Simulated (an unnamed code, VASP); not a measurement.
**Cross-check of W (110) between VASP and the unnamed code**

Wanted: the spread between two codes on one cell, functional and k mesh. Of the first pair: The structure shown is the start of the unnamed-code relaxation below; VASP solves that cell, so the two are compared at the walk's first step.

Calculated with the unnamed code; plane waves, with VASP 6.6.1 beside it; PBE with D3(BJ).

## Step 1: The structure

The cell holds 4 atoms: 4 W. Cell: a = 2.737 Å, b = 2.737 Å, c = 24.703 Å, α = 90.0°, β = 90.0°, γ = 70.5°. Vacuum lies along c.

## Step 2: unnamed code: relaxation, PBE with D3(BJ)

The unnamed code runs on its default PAW (the set named soft_2) files.

The two programs are compared at the cell with which this relaxation starts, whose forces are those of its first step.

input.yaml

```yaml
crystal:
  lattice:
    - [2.2344574285, -1.58, 0.0]
    - [2.2344574285, 1.58, 0.0]
    - [0.0, 0.0, 24.7033722856]
  atoms:
    - { symbol: W, position: [0.0, 0.0, 0.3643227287] }
    - { symbol: W, position: [0.5, 0.5, 0.4547742429] }
    - { symbol: W, position: [0.0, 0.0, 0.5452257571] }
    - { symbol: W, position: [0.5, 0.5, 0.6356772713] }
kpoints:
  mp_grid: { grid: [12, 12, 1] }
hamiltonian:
  xc: pbe
  dispersion: d3bj
scf:
  occupations: { method: fermi_dirac, width: 0.1 }
  convergence: { dr2_threshold: 1.0e-08 }
efield:
  axis: 3
  dipole_correction: true
  ramp_position: 0.97
  ramp_width: 0.06
relax:
  f_tol: 0.02
  max_steps: 60
  constraints: [{ sites: [0, 1] }]
output:
  write_potential: true
  write_density: true
  volumetric_format: npy
```

Run with:

```bash
dft run input.yaml --threads 4 --pin off --max-ram 6144MiB --backend cpu --events-out ev --progress --plain --runs-dir out
```

Numbers of over 12 decimals in the logs are rounded to 6 here.

Log:

```text
Engine: dft, aarch64-unknown-linux-gnu
Pseudopotentials: kind: paw
Pseudopotential: W, paw, valence charge 14, recommended cutoff 420 eV (normal), W.paw
Functional definition: PBE
  parameter kappa = 0.804
  parameter beta = 0.066725
  exchange = pbe_x(kappa = kappa, mu = beta*pi^2/3)
  correlation = pbe_c(beta = beta)
Crystal: 4 atoms, lattice volume = 174.428 Å³
Basis set: ecut = 420 eV, 3461 PW (Γ), exchange–correlation on 40×40×360 points (8 copies of the dense FFT grid, shifted against one another)
Bands: 34, of which v1, the nominal top of the filled ones, is band 28 counted from 1 (27 counted from 0)
Symmetry: 4 space group operations
k-points: 43 of 144
Non-local potential: W, projectors of the file, l = 0: 3, l = 1: 2, l = 2: 2, l = 3: 1
PAW form: soft (Blöchl's): semilocal exchange-correlation on the pseudo side does not see the compensation charge
PAW one-centre angular grid: W, 590 points (default); XC on 64 Gauss nodes
Initial density: superposition of atomic densities (neutral atoms: chi_scale 0, normalization atom), corrected by the library's trained network
Initial wavefunctions: pseudopotential atomic-orbital guess
Functional: x = pbe(κ = 0.804, μ = 0.219515), c = pbe(β = 0.066725)
SCF iter   1: F=—  HF=-41538.536458 eV  |F-HF|=—  |Δ(HF+E_count)|=         —  Δρ=9.69e-3  dr2=1.99e0  ethr=1.77e-3  p=0.000 e·Å  D=4.83e-14 V/Å  ΔV_dip=-0.00 eV  dr2_dipole=2.75e-7  V_vac-E_F(+/−)=5.06/5.06 eV  ⟨swp⟩=7.9  Hψ=15776  notcnv=0  defer=16
efield: sawtooth ramp at fractional position 0.9700 (set: `efield.ramp_position`, or a place that a band, a saddle search or an elastic batch's reference lends), width 0.0600; the density the first Hamiltonian is built on has a dipole p = 0.000 e·Å; the dipole correction subtracts the counter field D = 4.83e-14 V/Å, which shifts the + side's vacuum level by -0.00 eV against the − side's; the planar-averaged density in the ramp window peaks in size at 1.1e-5 e/Å³
automatic band count: the SCF goes on with 40 bands, as 34 were too few: the levels above may hold too much charge
preconditioner: auto → LDOS  [metal: Δε(μ)=0.044 eV  Ē_g=6.098 eV  σ=0.100 eV  W_gap=0.11  n_scr=16 (ndim 8)  ℏωp=13.8 eV  f_vac=0.562  D(μ)=3.18/eV (n_scr^D=14)  β→1.0]
SCF iter   2: F=—  HF=-41538.451971 eV  |F-HF|=—  |Δ(HF+E_count)|=   8.45e-2  Δρ=3.80e-3  dr2=1.53e-1  ethr=1.77e-3  p=-0.000 e·Å  D=-1.41e-5 V/Å  ΔV_dip=0.00 eV  dr2_dipole=9.40e-8  V_vac-E_F(+/−)=4.91/4.91 eV  ⟨swp⟩=2.0  Hψ=2409  notcnv=0  defer=46
SCF iter   3: F=—  HF=-41538.442567 eV  |F-HF|=—  |Δ(HF+E_count)|=   9.40e-3  Δρ=7.33e-4  dr2=4.77e-3  ethr=2.73e-4  p=-0.000 e·Å  D=-5.84e-6 V/Å  ΔV_dip=0.00 eV  dr2_dipole=2.39e-8  V_vac-E_F(+/−)=4.90/4.90 eV  ⟨swp⟩=1.9  Hψ=2195  notcnv=0  defer=48
SCF iter   4: F=—  HF=-41538.442162 eV  |F-HF|=—  |Δ(HF+E_count)|=   4.05e-4  Δρ=2.26e-4  dr2=2.83e-4  ethr=8.51e-6  p=-0.000 e·Å  D=-2.80e-6 V/Å  ΔV_dip=0.00 eV  dr2_dipole=3.72e-9  V_vac-E_F(+/−)=4.90/4.90 eV  ⟨swp⟩=2.2  Hψ=2210  notcnv=0  defer=48
SCF iter   5: F=—  HF=-41538.442130 eV  |F-HF|=—  |Δ(HF+E_count)|=   3.19e-5  Δρ=8.21e-5  dr2=9.88e-6  ethr=5.05e-7  p=-0.000 e·Å  D=-1.59e-6 V/Å  ΔV_dip=0.00 eV  dr2_dipole=4.22e-10  V_vac-E_F(+/−)=4.90/4.90 eV  ⟨swp⟩=2.8  Hψ=2489  notcnv=0  defer=48
SCF iter   6: F=—  HF=-41538.442194 eV  |F-HF|=—  |Δ(HF+E_count)|=   6.37e-5  Δρ=1.85e-5  dr2=1.78e-6  ethr=1.76e-8  p=-0.000 e·Å  D=-3.90e-7 V/Å  ΔV_dip=0.00 eV  dr2_dipole=1.89e-13  V_vac-E_F(+/−)=4.90/4.90 eV  ⟨swp⟩=3.0  Hψ=2817  notcnv=0  defer=46
SCF iter   7: F=—  HF=-41538.442194 eV  |F-HF|=—  |Δ(HF+E_count)|=   1.78e-7  Δρ=5.89e-6  dr2=9.96e-8  ethr=3.18e-9  p=-0.000 e·Å  D=-1.01e-7 V/Å  ΔV_dip=0.00 eV  dr2_dipole=4.45e-13  V_vac-E_F(+/−)=4.90/4.90 eV  ⟨swp⟩=2.1  Hψ=2209  notcnv=0  defer=46
SCF iter   8: F=—  HF=-41538.442194 eV  |F-HF|=—  |Δ(HF+E_count)|=   1.72e-7  Δρ=2.08e-6  dr2=1.13e-8  ethr=1.79e-11  p=-0.000 e·Å  D=-4.92e-8 V/Å  ΔV_dip=0.00 eV  dr2_dipole=1.60e-13  V_vac-E_F(+/−)=4.90/4.90 eV  ⟨swp⟩=12.3  Hψ=12544  notcnv=0
SCF iter   9: F=-41538.442194 eV  HF=-41538.442194 eV  |F-HF|=3.00e-9  |Δ(HF+E_count)|=   2.46e-9  Δρ=6.34e-7  dr2=1.01e-9  ethr=1.79e-11  p=-0.000 e·Å  D=-1.29e-8 V/Å  ΔV_dip=0.00 eV  dr2_dipole=2.00e-15  V_vac-E_F(+/−)=4.90/4.90 eV  ⟨swp⟩=10.8  Hψ=10717  notcnv=0
SCF 1 converged in 9 iterations: F = -41538.442194 eV  dr2 = 1.01e-9
  greatest PAW one-centre occupation: 1.000 electrons in one spin orbital (limit 2), on the W atom at site 0 (counted from 0), in its partial waves of l = 0
relax step   1: F+E_penalty+E_count = -41538.44219427 eV  Δ(F+E_penalty+E_count) = +0.000e0 eV  max|allowed force component| = 5.732e-1 eV/Å  Δτ_max = 0.0000 Å  (9 SCF iters, accepted)
[...]
relax step   3: F+E_penalty+E_count = -41538.45656040 eV  Δ(F+E_penalty+E_count) = -1.437e-2 eV  max|allowed force component| = 1.733e-1 eV/Å  Δτ_max = 0.0625 Å  (9 SCF iters, accepted)
[...]
relax step   4: F+E_penalty+E_count = -41538.45789799 eV  Δ(F+E_penalty+E_count) = -1.338e-3 eV  max|allowed force component| = 8.804e-3 eV/Å  Δτ_max = 0.0130 Å  (8 SCF iters, accepted)
NSCF: frozen V_eff on 43 k-points
the band table was solved once a step of the walk had ended and its energy, with any forces and stress, was formed, with the checks that follow a solve (9079 applications of the Hamiltonian). They found nothing against the state; the energy, forces and stress were not computed again (output.eigenvalues in the input reference)
SCF converged after 8 iterations
Free energy (F): -41538.457898 eV
Harris-Foulkes:  -41538.457898 eV  (|F-HF|=1.52e-9)
Internal energy: -41538.358206 eV  (E = F + TS)
E sigma→0 (E₀):  -41538.408052 eV
Entropy (-TS):   -0.099692 eV (-24.923 meV/atom)
Fermi energy:    5.205516 eV
Dipole field:    D = 0.003046 V/Å  (p = 0.002936 e·Å, saw-weighted, corrected)
Work function:   Φ+ = 4.8272 eV   Φ− = 4.9025 eV
Levels:          The Fermi level and band energies are counted from a zero that moves with the ramp; work functions are not
--- Per-component energies (eV) ---
  E_band       = -1291.308160
  E_kinetic    = 1793.556336
  E_local      = -71643.319548  (includes V_loc(G=0)·N_el)
  E_nonlocal   = 4.695792
  E_hartree    = 35001.688322
  E_xc         = -1063.711327
  E_vxc        = -949.812897  (∫ρ·V_xc dr)
  E_paw        = -34250.036262  (= ΣΔE_a)
  E_vpaw       = -499.808581  (= ΣTr[D̂ρ^β])
  E_aug_tail   = -0.000235  (compensation charges beyond the density's cutoff)
  E_efield     = 0.000004  (sawtooth field / dipole correction)
  E_vefield    = 0.001704  (∫n·V_field dr)
  E_ewald      = 28620.764273
  E_disp       = -1.995562  (pairwise vdW)
  E_smearing   = -0.099692  (= −TS)
  E_closure    = 0.000000  (closes the sum)
  Σ components = -41538.457898   (vs F -41538.457898, Δ=0.00e0)
--- Forces (eV/Å), atoms counted from 1 ---
  atom   1  W      0.00000000     0.00000000     0.49577403
  atom   2  W      0.00000000    -0.00000000    -0.49767338
  atom   3  W      0.00000000    -0.00000000    -0.00691688
  atom   4  W      0.00000000     0.00000000     0.00880419
  max |Σ_I F_I| component: 1.20e-5 eV/Å
--- Band table (eV; the first three rows and the last of 43) ---
  k-point 0: bands = [... 24 lower, 3.7546, 3.8148, 3.9946, 4.4506, 4.8165, 5.8101, 6.0132, 6.9240, ... 8 higher]
  k-point 1: bands = [... 24 lower, 3.5513, 3.7791, 4.1380, 4.4704, 4.7685, 5.3798, 6.2449, 6.7358, ... 8 higher]
  k-point 2: bands = [... 24 lower, 3.3773, 3.5369, 3.9584, 4.4051, 4.9355, 5.2703, 6.5995, 6.6512, ... 8 higher]
  k-point 42: bands = [... 24 lower, 3.7858, 5.7335, 5.8713, 6.3102, 6.3427, 6.9233, 7.2501, 8.8698, ... 8 higher]
--- Relaxed structure (4 steps of the walk, 3 accepted, 0 SCFs on fresh bases) ---
  F+E_penalty+E_count = -41538.45789799 eV   max|allowed force component| = 8.804e-3 eV/Å
  atoms:
    - { symbol: W, position: [0.0, 0.0, 0.3643227287] }
    - { symbol: W, position: [0.5, 0.5, 0.4547742429] }
    - { symbol: W, position: [-1.6989344954300488e-19, 1.6989344954300488e-19, 0.545617] }
    - { symbol: W, position: [0.5, 0.5, 0.633676] }
```

Elapsed: 25 s, on 4 threads of Arm Neoverse V2, shared host; peak memory 0.59 GiB.

In the SCF lines HF is the Harris–Foulkes energy and dr2 the Hartree energy of the density residual, in eV; the loop may stop once dr2 is under the threshold and the program's other checks hold. Hψ counts applications of the Hamiltonian.

## Step 3: VASP: single point, PBE with D3(BJ), start cell, pair 1

The same cell, functional, mesh and smearing now go to VASP, with its own data sets.

Lines of VASP's logs that name or quote its potential files are left out.

INCAR

```
SYSTEM = W
PREC = Accurate
ENCUT = 520
EDIFF = 1E-06
NELM = 120
ISMEAR = -1
SIGMA = 0.1
LREAL = .FALSE.
ALGO = Normal
GGA = PE
IVDW = 12
NBANDS = 18
LASPH = .TRUE.
LORBIT = 11
LWAVE = .FALSE.
LCHARG = .FALSE.
ISIF = 2
LDIPOL = .TRUE.
IDIPOL = 3
DIPOL = 0.5 0.5 0.5
LVHAR = .TRUE.
GGA_COMPAT = .FALSE.
NELMDL = -8
KPAR = 4
```

POSCAR

```
W
1.0
    2.2344574285     -1.5800000000      0.0000000000
    2.2344574285      1.5800000000      0.0000000000
    0.0000000000      0.0000000000     24.7033722856
W
4
Direct
    0.9999999041      0.0000000000      0.3643227287
    0.4999999041      0.5000000000      0.4547742256
    0.9999999041      0.0000000000      0.5452257628
    0.4999999041      0.5000000000      0.6356772597
```

KPOINTS

```
Automatic mesh
0
Gamma
12 12 1
0 0 0
```

The projector-augmented-wave data sets are W (PBE family, release 64).

Run with:

```bash
mpirun -np 4 vasp_std
```

Log:

```text
[banner, memory and clock lines left out]
running    4 mpi-ranks, on    1 nodes
 distrk:  each k-point on    1 cores,    4 groups
 distr:  one band on    1 cores,    1 groups

 POSCAR found type information on POSCAR W
 POSCAR found :  1 types and       4 ions
 LDA part: xc-table for (Slater+PW92), standard interpolation
 POSCAR, INCAR and KPOINTS ok, starting setup
 FFT: planning ... GRIDC
 FFT: planning ... GRID_SOFT
 FFT: planning ... GRID
 WAVECAR not read
 entering main loop
       N       E                     dE             d eps       ncg     rms          rms(c)
DAV:   1     0.116595882611E+03    0.11660E+03   -0.89754E+03  1548   0.104E+03
DAV:   2    -0.401291193634E+02   -0.15673E+03   -0.15084E+03  2328   0.232E+02
DAV:   3    -0.517006607154E+02   -0.11572E+02   -0.11315E+02  1874   0.634E+01
DAV:   4    -0.522807991796E+02   -0.58014E+00   -0.56971E+00  2662   0.121E+01
DAV:   5    -0.522897250094E+02   -0.89258E-02   -0.89068E-02  2200   0.164E+00
DAV:   6    -0.522900433391E+02   -0.31833E-03   -0.31777E-03  2710   0.243E-01
DAV:   7    -0.522900496685E+02   -0.63294E-05   -0.60455E-05  2216   0.304E-02
DAV:   8    -0.522900517234E+02   -0.20548E-05   -0.15281E-05  2216   0.463E-03    0.370E+01
DAV:   9    -0.503711030756E+02    0.19189E+01   -0.89314E+00  2526   0.142E+01    0.190E+01
DAV:  10    -0.566302849089E+02   -0.62592E+01   -0.61147E+01  2830   0.394E+01    0.140E+01
DAV:  11    -0.491846119511E+02    0.74457E+01   -0.84150E+01  2792   0.318E+01    0.217E+00
DAV:  12    -0.492446858518E+02   -0.60074E-01   -0.26928E+00  2126   0.877E+00    0.154E+00
DAV:  13    -0.492382493540E+02    0.64365E-02   -0.15420E-01  2364   0.218E+00    0.991E-01
DAV:  14    -0.492165981932E+02    0.21651E-01   -0.47943E-02  2762   0.119E+00    0.627E-01
[...]
DAV:  21    -0.492118042508E+02   -0.52311E-04   -0.11574E-04  2524   0.641E-02    0.501E-02
DAV:  22    -0.492118209650E+02   -0.16714E-04   -0.15485E-05  2280   0.274E-02    0.304E-02
DAV:  23    -0.492118385127E+02   -0.17548E-04   -0.65050E-05  2694   0.447E-02    0.189E-02
DAV:  24    -0.492118414586E+02   -0.29459E-05   -0.98750E-06  2340   0.213E-02    0.407E-03
DAV:  25    -0.492118435894E+02   -0.21307E-05   -0.84317E-07  1126   0.526E-03    0.369E-03
DAV:  26    -0.492118452899E+02   -0.17005E-05   -0.30356E-07   946   0.301E-03    0.426E-03
DAV:  27    -0.492118466476E+02   -0.13577E-05   -0.67984E-07  1070   0.569E-03    0.146E-03
DAV:  28    -0.492118473917E+02   -0.74413E-06   -0.16294E-07   908   0.257E-03
   1 F= -.51200010E+02 E0= -.51149580E+02  d E =-.100859E+00
```

From OUTCAR (step 3):

```text
ion  position               nearest neighbor table
   1  1.000  0.000  0.364-   2 2.74   2 2.74   2 3.16   2 3.16
   2  0.500  0.500  0.455-   1 2.74   1 2.74   3 2.74   3 2.74   1 3.16   1 3.16   3 3.16   3 3.16

  LATTYP: Found a base centered orthorhombic cell.
 ALAT       =     3.1600000000
 B/A-ratio  =     1.4142135623
 C/A-ratio  =     7.8175228752

 Subroutine GETGRP returns: Found  8 space group operations
 (whereof  4 operations were pure point group operations)

The static configuration has the point symmetry C_2v.
 The point group associated with its full space group is D_2h.

 Found     43 irreducible k-points:

   k-points           NKPTS =     43   k-points in BZ     NKDIM =     43   number of bands    NBANDS=     18

   dimension x,y,z NGX =    20 NGY =   20 NGZ =  192
   dimension x,y,z NGXF=    40 NGYF=   40 NGZF=  384

   ENCUT  =  520.0 eV  38.22 Ry    6.18 a.u.   5.09  5.09 45.93*2*pi/ulx,y,z

   NELECT =      24.0000    total number of electrons

 k-points in reciprocal lattice and weights: Automatic mesh
   0.00000000  0.00000000  0.00000000       0.007
   0.08333333 -0.00000000  0.00000000       0.028
   0.16666667 -0.00000000  0.00000000       0.028
   0.25000000 -0.00000000  0.00000000       0.028
   0.33333333 -0.00000000  0.00000000       0.028
   0.41666667 -0.00000000  0.00000000       0.028
   0.50000000 -0.00000000  0.00000000       0.014
   0.08333333  0.08333333  0.00000000       0.014
   0.16666667  0.08333333  0.00000000       0.028
[...]
-0.41666667  0.41666667  0.00000000       0.014
   0.50000000  0.50000000  0.00000000       0.007

 dipolmoment           0.000000      0.000000      0.000003 electrons x Angstroem

 average (electrostatic) potential at core
       1 -45.8849       2 -45.9697       3 -45.9697       4 -45.8848

 E-fermi :  -0.2106

 k-point     1 :       0.0000    0.0000    0.0000
  band No.  band energies     occupation
    ...
      9      -1.7273      2.00000
     10      -1.6311      2.00000
     11      -1.4720      1.99999
     12      -0.9117      1.99820
     13      -0.6151      1.96557
     14       0.3497      0.00734
     15       0.6845      0.00026
     16       1.5197      0.00000
     17       1.5905      0.00000
     18       2.0636      0.00000

 k-point     2 :       0.0833   -0.0000    0.0000
  band No.  band energies     occupation
    ...
      9      -1.9160      2.00000
     10      -1.6664      2.00000
     11      -1.3191      1.99997
     12      -0.9499      1.99877
     13      -0.6245      1.96861
     14      -0.0689      0.39011
     15       0.9040      0.00003
     16       1.3351      0.00000
     17       1.4332      0.00000
     18       1.8758      0.00000

 k-point     3 :       0.1667   -0.0000    0.0000
  band No.  band energies     occupation
    ...
     10      -1.8987      2.00000
     11      -1.4470      1.99999
     12      -1.0619      1.99960
     13      -0.4901      1.88479
     14      -0.1428      0.67349
     15       1.1976      0.00000
     16       1.2760      0.00000
     17       1.4147      0.00000
     18       1.6524      0.00000

 Edisp (eV)   -1.98816

  Total      -5.67027    -7.01191    -3.33576     0.00000     0.00000     0.00000
  in kB     -52.08336   -64.40677   -30.64008     0.00000     0.00000     0.00000
  external pressure =      -49.04 kB  Pullay stress =        0.00 kB

  energy-cutoff  :      520.00
  volume of cell :      174.43
      direct lattice vectors                 reciprocal lattice vectors
     2.234457428 -1.580000000  0.000000000     0.223767969 -0.316455696  0.000000000
     2.234457428  1.580000000  0.000000000     0.223767969  0.316455696  0.000000000
     0.000000000  0.000000000 24.703372286     0.000000000  0.000000000  0.040480303

 POSITION                                       TOTAL-FORCE (eV/Angst)
 -----------------------------------------------------------------------------------
      2.23446     -1.58000      9.00000         0.000000      0.000000      0.690704
      2.23446      0.00000     11.23446         0.000000      0.000000     -0.600689
      2.23446     -1.58000     13.46891        -0.000000      0.000000      0.600689
      2.23446      0.00000     15.70337         0.000000      0.000000     -0.690704
 -----------------------------------------------------------------------------------
    total drift:                                0.000006     -0.000007      0.000205

  FREE ENERGIE OF THE ION-ELECTRON SYSTEM (eV)
  ---------------------------------------------------
  free  energy   TOTEN  =       -51.2000097665 eV

  energy  without entropy=      -51.0991510659  energy(sigma->0) =      -51.14958042

 vacuum level on the upper side and lower side of the slab         4.702         4.702

 total charge
# of ion       s       p       d       tot
------------------------------------------
    1        0.676   0.535   4.033   5.244
    2        0.679   0.701   4.187   5.566
    3        0.679   0.701   4.187   5.566
    4        0.676   0.535   4.033   5.244
--------------------------------------------------
tot          2.709   2.473  16.438  21.620

[... 3 further parts left out ...]
```

Dispersion corrections of this kind ignore metallic screening and tend to overbind metals. The data set W keeps the semicore shell frozen, which is cheaper and a little less accurate.

## Step 4: Comparison

Known differences besides the potentials themselves: the data sets hold 56 valence electrons in the unnamed code (on its default PAW (the set named soft_2) files) and 24 in VASP; the cutoff is 420 eV in the unnamed code and 520 eV in VASP. Total energies have different zeros and are not compared.

Forces (eV/Å; atoms numbered as in POSCAR):

```
atom       unnamed x, y, z          VASP x, y, z
  W1   0.000, 0.000, 0.517   0.000, 0.000, 0.691
  W2  0.000, 0.000, -0.573  0.000, 0.000, -0.601
  W3   0.000, 0.000, 0.573   0.000, 0.000, 0.601
  W4  0.000, 0.000, -0.517  0.000, 0.000, -0.691
```

The forces differ by 72 meV/Å r.m.s., which is 19.2 % of the r.m.s. force of 0.374 eV/Å (both taken over all components). Where the cell holds vacuum, a pressure given here is an average over it and none of the material.

## Step 5: What the set-up changes

Further runs change the set-up of one program: the unnamed code's method, potentials or start, or VASP's data sets, cutoff or form of LDA. The table gives that difference for each run.

```
                                                run  r.m.s. force difference (meV/Å)
                                           as above                               72
VASP with the data sets W_sv and a cutoff of 400 eV                               11
```

## Step 6: unnamed code: relaxation, PBE with D3(BJ)

This run makes the geometry at which the two programs are then compared.

The structure compared here is the end of the unnamed-code relaxation.

This is the run of step 2 again, met here at its other cell.

(Part 1 of 2 ends here.)

[Lines on the potential files, build, host, timing and source positions are cut from VASP's logs without a mark.]

[Logs are printed without paths, hosts, clocks, repeated set-up lines and the standing remarks that a program may print on its own settings, such as how far it seeks lower states.]

[Hosts, paths, dates, database ids (printed as entryN), source tags and the programs' standing remarks are cut or masked in the printed files.]

[VASP runs that did not converge can be left out without a line of their own.]
